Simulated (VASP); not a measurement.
Computed with PBE GGA, VASP's PBE PAW potentials (set 64) (plane waves; VASP).

VASP input:

POSCAR:
```
MnAs
1
    1.6122510227    -2.7924961824     0.0000000000
    1.6122510227     2.7924961824     0.0000000000
    0.0000000000     0.0000000000     5.5342368753
Mn As
2 2
Direct
  0.0000000000   0.0000000000   0.5000000000
  0.0000000000   0.0000000000   0.0000000000
  0.3333330000   0.6666670000   0.2500000000
  0.6666670000   0.3333330000   0.7500000000
```

### KPOINTS
```
Automatic mesh
0
Gamma
11 11 6
0 0 0
```

**INCAR**
```
ALGO = Normal
EDIFF = 1E-6
EDIFFG = -0.02
ENCUT = 500
GGA = PE
IBRION = 2
ISIF = 3
ISMEAR = 1
ISPIN = 2
LASPH = .True.
LCHARG = .False.
LMAXMIX = 4
LORBIT = 10
LREAL = .False.
LWAVE = .False.
MAGMOM = 2.9 2.9 -0.1 -0.1
NELM = 100
NSW = 40
PREC = Accurate
PSTRESS = 450
SIGMA = 0.1
SYSTEM = MnAs
```

POTCAR, in this order: Mn_pv As (PBE.64 set). Program: vasp_std.

The run wrote:

### OUTCAR
```
 ion  position               nearest neighbor table
   1  0.000  0.000  0.500-   3 2.32   4 2.32   4 2.32   3 2.32   4 2.32   3 2.32   2 2.77   2 2.77
  LATTYP: Found a hexagonal cell.
 ALAT       =     3.2244981453
 C/A-ratio  =     1.7163095235
 Subroutine PRICEL returns:
 Original cell was already a primitive cell.
 Subroutine GETGRP returns: Found 24 space group operations
The static configuration has the point symmetry D_3d.
 The point group associated with its full space group is D_6h.
The dynamic configuration has the point symmetry D_3d.
The overall configuration has the point symmetry D_3d.
 Subroutine INISYM returns: Found 24 space group operations
 Subroutine IBZKPT returns following result:
 Found     64 irreducible k-points:

 Following reciprocal coordinates:
            Coordinates               Weight
  0.000000  0.000000  0.000000      1.000000
  0.090909 -0.000000  0.000000      6.000000
  0.181818 -0.000000  0.000000      6.000000
  0.272727 -0.000000  0.000000      6.000000
  0.363636 -0.000000  0.000000      6.000000
  0.454545 -0.000000  0.000000      6.000000
  0.090909  0.090909  0.000000      6.000000
  0.181818  0.090909  0.000000     12.000000
  0.272727  0.090909  0.000000     12.000000
  0.363636  0.090909  0.000000     12.000000
  0.454545  0.090909  0.000000      6.000000
  0.181818  0.181818  0.000000      6.000000
  0.272727  0.181818  0.000000     12.000000
  0.363636  0.181818  0.000000     12.000000
  0.272727  0.272727  0.000000      6.000000
  0.363636  0.272727  0.000000      6.000000
  0.000000  0.000000  0.166667      2.000000
  0.090909 -0.000000  0.166667     12.000000
  0.181818 -0.000000  0.166667     12.000000
  0.272727 -0.000000  0.166667     12.000000
  0.363636 -0.000000  0.166667     12.000000
  0.454545 -0.000000  0.166667     12.000000
...
```

File OSZICAR:
```
...
DAV:  30    -0.243276082223E+02    0.47955E-04   -0.22217E-04  6954   0.143E-01    0.698E-02
DAV:  31    -0.243275747207E+02    0.33502E-04   -0.27545E-04  7124   0.147E-01    0.518E-02
DAV:  32    -0.243275588738E+02    0.15847E-04   -0.75619E-05  7253   0.699E-02    0.435E-02
DAV:  33    -0.243275515198E+02    0.73540E-05   -0.88294E-06  6107   0.227E-02    0.444E-02
DAV:  34    -0.243274873923E+02    0.64128E-04   -0.30576E-04  7003   0.164E-01    0.481E-02
DAV:  35    -0.243275078980E+02   -0.20506E-04   -0.30606E-05  6673   0.603E-02    0.400E-02
DAV:  36    -0.243275206290E+02   -0.12731E-04   -0.12420E-05  6727   0.312E-02    0.334E-02
DAV:  37    -0.243275367194E+02   -0.16090E-04   -0.26651E-05  7083   0.464E-02    0.293E-02
DAV:  38    -0.243275337527E+02    0.29667E-05   -0.45165E-06  5345   0.226E-02    0.254E-02
DAV:  39    -0.243275464876E+02   -0.12735E-04   -0.21334E-05  6896   0.440E-02    0.193E-02
DAV:  40    -0.243275621190E+02   -0.15631E-04   -0.49335E-05  7145   0.620E-02    0.151E-02
DAV:  41    -0.243275803753E+02   -0.18256E-04   -0.85616E-05  7083   0.814E-02    0.137E-02
DAV:  42    -0.243275897302E+02   -0.93549E-05   -0.17685E-05  7166   0.322E-02    0.151E-02
DAV:  43    -0.243276092517E+02   -0.19521E-04   -0.75693E-05  7069   0.798E-02    0.166E-02
DAV:  44    -0.243276227032E+02   -0.13452E-04   -0.24685E-05  7135   0.392E-02    0.196E-02
DAV:  45    -0.243276121083E+02    0.10595E-04   -0.23697E-05  6838   0.479E-02    0.188E-02
DAV:  46    -0.243276046911E+02    0.74172E-05   -0.10910E-05  6292   0.283E-02    0.160E-02
DAV:  47    -0.243275949605E+02    0.97306E-05   -0.18527E-05  7036   0.392E-02    0.145E-02
DAV:  48    -0.243275798968E+02    0.15064E-04   -0.51431E-05  7123   0.639E-02    0.141E-02
DAV:  49    -0.243275648745E+02    0.15022E-04   -0.52066E-05  7135   0.620E-02    0.150E-02
DAV:  50    -0.243275657741E+02   -0.89962E-06   -0.39629E-06  5382   0.199E-02
   2 F= -.12556639E+02 E0= -.12556381E+02  d E =0.595839E+00  mag=     0.8263
       N       E                     dE             d eps       ncg     rms          rms(c)
DAV:   1    -0.383212753647E+02   -0.13994E+02   -0.14242E+02  6538   0.164E+02    0.345E+01
DAV:   2    -0.436688145220E+02   -0.53475E+01   -0.27042E+02  6681   0.154E+02    0.320E+01
DAV:   3    -0.269244435754E+02    0.16744E+02   -0.49234E+01  6441   0.711E+01    0.757E+00
DAV:   4    -0.266682010706E+02    0.25624E+00   -0.16718E+00  6806   0.973E+00    0.517E+00
DAV:   5    -0.265175144559E+02    0.15069E+00   -0.34237E-01  7404   0.297E+00    0.202E+00
DAV:   6    -0.265265876306E+02   -0.90732E-02   -0.22469E-02  6919   0.130E+00    0.137E+00
DAV:   7    -0.265295721032E+02   -0.29845E-02   -0.94525E-04  6833   0.258E-01    0.136E+00
DAV:   8    -0.265279418413E+02    0.16303E-02   -0.14767E-04  6693   0.119E-01    0.136E+00
DAV:   9    -0.265540602331E+02   -0.26118E-01   -0.40942E-02  6997   0.179E+00    0.107E+00
DAV:  10    -0.265176076778E+02    0.36453E-01   -0.40867E-01  6948   0.550E+00    0.206E+00
DAV:  11    -0.265723395857E+02   -0.54732E-01   -0.94166E-02  6708   0.321E+00    0.506E-01
DAV:  12    -0.265726830786E+02   -0.34349E-03   -0.15448E-02  7492   0.105E+00    0.259E-01
DAV:  13    -0.265736485382E+02   -0.96546E-03   -0.17295E-03  6638   0.412E-01    0.130E-01
DAV:  14    -0.265734735888E+02    0.17495E-03   -0.33786E-04  7225   0.189E-01    0.129E-01
DAV:  15    -0.265736423067E+02   -0.16872E-03   -0.27819E-04  7305   0.168E-01    0.531E-02
DAV:  16    -0.265736948957E+02   -0.52589E-04   -0.11623E-04  7147   0.924E-02    0.186E-02
DAV:  17    -0.265737001587E+02   -0.52630E-05   -0.12022E-05  6434   0.249E-02    0.137E-02
DAV:  18    -0.265736991280E+02    0.10307E-05   -0.43176E-06  4445   0.169E-02    0.841E-03
DAV:  19    -0.265737015248E+02   -0.23969E-05   -0.31763E-06  5058   0.170E-02    0.326E-03
DAV:  20    -0.265737014830E+02    0.41833E-07   -0.32747E-07  3216   0.490E-03
   3 F= -.13276815E+02 E0= -.13276551E+02  d E =-.124337E+00  mag=     2.0574
       N       E                     dE             d eps       ncg     rms          rms(c)
DAV:   1    -0.265606579760E+02    0.13044E-01   -0.10243E-02  6679   0.130E+00    0.292E-01
DAV:   2    -0.265606756309E+02   -0.17655E-04   -0.95166E-03  6738   0.114E+00    0.264E-01
DAV:   3    -0.265598862441E+02    0.78939E-03   -0.25287E-03  6686   0.608E-01    0.407E-02
DAV:   4    -0.265598717753E+02    0.14469E-04   -0.87996E-05  6476   0.477E-02    0.264E-02
DAV:   5    -0.265598674174E+02    0.43579E-05   -0.16373E-05  7262   0.393E-02    0.961E-03
DAV:   6    -0.265598671177E+02    0.29974E-06   -0.36482E-07  3238   0.478E-03
   4 F= -.13276891E+02 E0= -.13276601E+02  d E =-.124413E+00  mag=     2.0444
       N       E                     dE             d eps       ncg     rms          rms(c)
DAV:   1    -0.265466338957E+02    0.13234E-01   -0.10473E-02  6678   0.132E+00    0.295E-01
DAV:   2    -0.265466498891E+02   -0.15993E-04   -0.96674E-03  6737   0.115E+00    0.266E-01
DAV:   3    -0.265458491261E+02    0.80076E-03   -0.25654E-03  6686   0.613E-01    0.411E-02
DAV:   4    -0.265458342571E+02    0.14869E-04   -0.90410E-05  6476   0.483E-02    0.266E-02
DAV:   5    -0.265458299888E+02    0.42683E-05   -0.16591E-05  7268   0.396E-02    0.983E-03
DAV:   6    -0.265458296686E+02    0.32014E-06   -0.37455E-07  3240   0.484E-03
   5 F= -.13276868E+02 E0= -.13276555E+02  d E =-.124390E+00  mag=     2.0312
       N       E                     dE             d eps       ncg     rms          rms(c)
DAV:   1    -0.265503849308E+02   -0.45549E-02   -0.32796E-01  6537   0.466E+00    0.912E-01
DAV:   2    -0.265417153171E+02    0.86696E-02   -0.29216E-02  6894   0.187E+00    0.513E-01
DAV:   3    -0.265397437345E+02    0.19716E-02   -0.12478E-02  6837   0.131E+00    0.306E-01
DAV:   4    -0.265386815433E+02    0.10622E-02   -0.28868E-03  6782   0.550E-01    0.601E-02
DAV:   5    -0.265386634252E+02    0.18118E-04   -0.14261E-04  6643   0.998E-02    0.305E-02
DAV:   6    -0.265386421412E+02    0.21284E-04   -0.14252E-05  6964   0.353E-02    0.157E-02
DAV:   7    -0.265386376001E+02    0.45411E-05   -0.32155E-06  5419   0.154E-02    0.640E-03
DAV:   8    -0.265386372362E+02    0.36386E-06   -0.30891E-07  3223   0.544E-03
   6 F= -.13280105E+02 E0= -.13279780E+02  d E =-.323724E-02  mag=     1.9871
       N       E                     dE             d eps       ncg     rms          rms(c)
DAV:   1    -0.265666978363E+02   -0.28060E-01   -0.12968E+00  6540   0.928E+00    0.183E+00
DAV:   2    -0.265318822227E+02    0.34816E-01   -0.11660E-01  6871   0.372E+00    0.103E+00
DAV:   3    -0.265240865215E+02    0.77957E-02   -0.50357E-02  6834   0.262E+00    0.612E-01
DAV:   4    -0.265199286029E+02    0.41579E-02   -0.11811E-02  6822   0.111E+00    0.126E-01
DAV:   5    -0.265198670581E+02    0.61545E-04   -0.57089E-04  6621   0.206E-01    0.753E-02
DAV:   6    -0.265198049919E+02    0.62066E-04   -0.73147E-05  6830   0.816E-02    0.391E-02
DAV:   7    -0.265197962781E+02    0.87138E-05   -0.16754E-05  6578   0.339E-02    0.162E-02
DAV:   8    -0.265197955350E+02    0.74310E-06   -0.14366E-06  3583   0.101E-02
   7 F= -.13283580E+02 E0= -.13283540E+02  d E =-.671192E-02  mag=     1.9476
       N       E                     dE             d eps       ncg     rms          rms(c)
DAV:   1    -0.265172195476E+02    0.25767E-02   -0.12357E-01  6541   0.288E+00    0.570E-01
DAV:   2    -0.265139588540E+02    0.32607E-02   -0.11951E-02  6888   0.121E+00    0.327E-01
DAV:   3    -0.265131719420E+02    0.78691E-03   -0.50814E-03  6815   0.839E-01    0.187E-01
DAV:   4    -0.265127868936E+02    0.38505E-03   -0.10742E-03  6785   0.329E-01    0.420E-02
DAV:   5    -0.265127761695E+02    0.10724E-04   -0.52119E-05  6588   0.617E-02    0.243E-02
DAV:   6    -0.265127651864E+02    0.10983E-04   -0.74539E-06  6694   0.262E-02    0.115E-02
DAV:   7    -0.265127628826E+02    0.23037E-05   -0.11910E-06  4382   0.938E-03    0.443E-03
DAV:   8    -0.265127625360E+02    0.34667E-06   -0.19214E-07  3217   0.415E-03
   8 F= -.13283848E+02 E0= -.13283827E+02  d E =-.698028E-02  mag=     1.9386
```

**OUTCAR**
```
------------------------ aborting loop because EDIFF is reached ----------------------------------------
  FORCE on cell =-STRESS in cart. coord.  units (eV):
  Direction    XX          YY          ZZ          XY          YZ          ZX
  --------------------------------------------------------------------------------------
  Total       13.2232715     13.2231797     13.2574724     -0.0000000      0.0000000     -0.0000000
  in kB      449.8080536    449.8049302    450.9714426     -0.0000000      0.0000000     -0.0000000
  external PRESSURE =       0.1948088 kB  Pullay stress =     450.0000000 kB
  volume of cell :       47.10
      direct lattice vectors                 reciprocal lattice vectors
     1.567617810 -2.715184266 -0.000000000     0.318955294 -0.184149564  0.000000000
     1.567617810  2.715184266 -0.000000000     0.318955294  0.184149564  0.000000000
    -0.000000000 -0.000000000  5.532899466     0.000000000 -0.000000000  0.180737063
 POSITION                                       TOTAL-FORCE (eV/Angst)
 -----------------------------------------------------------------------------------
      1.56762     -2.71518      2.76645         0.000000     -0.000000      0.000000
      1.56762     -2.71518      5.53290         0.000000      0.000000      0.000000
      1.56762      0.90506      1.38322        -0.000000     -0.000000      0.000000
      1.56762     -0.90506      4.14967         0.000000     -0.000000     -0.000000
 -----------------------------------------------------------------------------------
    total drift:                                0.000000     -0.000000     -0.000000
  FREE ENERGIE OF THE ION-ELECTRON SYSTEM (eV)
  ---------------------------------------------------
  free  energy   TOTEN  =       -26.5127625360 eV

  energy  without entropy=      -26.5126991092  energy(sigma->0) =      -26.51274139
  enthalpy is  TOTEN    =       -13.2838482313 eV   P V=       13.2289143047

 total charge

# of ion       s       p       d       tot
------------------------------------------
    1        0.346   6.398   5.526  12.270
    2        0.346   6.398   5.526  12.270
    3        1.213   1.685   0.151   3.049
    4        1.213   1.685   0.151   3.049
--------------------------------------------------
tot          3.118  16.166  11.354  30.638

 magnetization (x)

# of ion       s       p       d       tot
------------------------------------------
    1        0.015   0.002   1.017   1.034
    2        0.015   0.002   1.017   1.034
    3       -0.005  -0.044  -0.004  -0.053
    4       -0.005  -0.044  -0.004  -0.053
--------------------------------------------------
tot          0.021  -0.085   2.026   1.962

 reached required accuracy - stopping structural energy minimisation
```
(Selected blocks of OUTCAR.)

CONTCAR:
```
MnAs
   1.00000000000000
     1.5676178095182354   -2.7151842657567022   -0.0000000000000000
     1.5676178095182354    2.7151842657567022   -0.0000000000000000
    -0.0000000000000000   -0.0000000000000000    5.5328994656031929
  Mn              As
     2     2
Direct
     1.0000000000000000    0.0000000000000000    0.5000000000000000
     1.0000000000000000    0.0000000000000000    1.0000000000000000
     0.3333330000000032    0.6666669999999968    0.2500000000000000
     0.6666669999999968    0.3333330000000032    0.7500000000000000
```

### OUTCAR
```
 val. band max:       11.1048320660   @ k =   0.3636  -0.0000   0.3333

 cond. band min:      11.1202839368   @ k =   0.2727   0.1818   0.5000


 Fermi energy:        11.1117140378

 spin component 1

 k-point     1 :       0.0000    0.0000    0.0000
  band No.  band energies     occupation
      1     -37.4694      1.00000
      2     -37.3511      1.00000
      3     -37.3511      1.00000
      4     -37.3343      1.00000
      5     -37.3342      1.00000
      6     -37.3016      1.00000
      7      -4.6303      1.00000
      8      -1.4493      1.00000
      9       2.5082      1.00000
     10       7.0627      1.00000
     11       7.0627      1.00000
     12       7.3955      1.00000
     13       9.0336      1.00000
     14       9.0336      1.00000
     15       9.0479      1.00000
     16       9.0479      1.00000
     17      10.4214      1.00000
     18      10.4214      1.00000
     19      11.6222     -0.00000
     20      12.3274     -0.00000
     21      13.6849      0.00000
     22      13.6849      0.00000
     23      17.3276      0.00000
     24      17.3276      0.00000
     25      17.6622      0.00000

 k-point     2 :       0.0909   -0.0000    0.0000
  band No.  band energies     occupation
      1     -37.4680      1.00000
      2     -37.3567      1.00000
      3     -37.3525      1.00000
      4     -37.3392      1.00000
      5     -37.3353      1.00000
      6     -37.3007      1.00000
      7      -4.4653      1.00000
      8      -1.3782      1.00000
      9       2.6906      1.00000
     10       6.8909      1.00000
     11       7.1009      1.00000
     12       7.3923      1.00000
     13       8.7485      1.00000
     14       8.8167      1.00000
     15       8.9187      1.00000
     16       9.1359      1.00000
     17      10.2202      1.00000
     18      10.4105      1.00000
     19      11.6148     -0.00000
     20      12.8921     -0.00000
     21      13.0786     -0.00000
...
```

Energy and stress use the plane-wave basis of the starting cell.

The compound is MnAs in the NiAs type structure. This run relaxes it under an external pressure of 45 GPa. Symmetry was kept, so distortions that lower it aren't found.
